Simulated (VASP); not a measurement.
An input for the unnamed code (written as the equivalent of a VASP run, and not itself run):

Unnamed-code input:
```yaml
crystal:
  lattice:
    - [0.0000000, 2.8916715, 2.8916715]
    - [2.8916715, 0.0000000, 2.8916715]
    - [2.8916715, 2.8916715, 0.0000000]
  atoms:
    - { symbol: Ag, position: [1.0000000, 0.0000000, 1.0000000] }
    - { symbol: Br, position: [0.5000000, 0.5000000, 0.5000000] }
kpoints:
  mp_grid: { grid: [8, 8, 8] }
hamiltonian:
  xc: r2scan
  pseudopotentials: { kind: paw }
scf:
  occupations: { method: gaussian, width: 0.05 }
  max_iter: 100
output: { forces: true, stress: true, eigenvalues: true }
```

Task: Write the VASP files for the same calculation (r2SCAN).

Result: One answer among several that fit: 
File POSCAR:
```
AgBr
1
    0.0000000000     2.8916715347     2.8916715347
    2.8916715347     0.0000000000     2.8916715347
    2.8916715347     2.8916715347     0.0000000000
Ag Br
1 1
Direct
  1.0000000000   0.0000000000   1.0000000000
  0.5000000000   0.5000000000   0.5000000000
```

KPOINTS:
```
Automatic mesh
0
Gamma
8 8 8
0 0 0
```

### INCAR
```
SYSTEM = AgBr
PREC = Accurate; ENCUT = 520; LREAL = .False.
LASPH = .True.
EDIFF = 1E-7; NELM = 100; ALGO = Normal
LMAXMIX = 4; LMIXTAU = .True.
ISMEAR = 0; SIGMA = 0.05
METAGGA = R2SCAN
ISIF = 2
LWAVE = .False.; LCHARG = .False.
```

POTCAR, in this order: Ag Br (PBE.64 set). Program: vasp_std.

Limits of the translation: each code has its own PAW files, so the cut-off isn't converted (ENCUT is set for VASP's; basis.ecutwfc is left out, and the unnamed code then takes the one that its files recommend); the unnamed code stops its SCF on the density residual and VASP on the energy change (EDIFF).

The compound is AgBr in the rock salt structure. It was relaxed first.
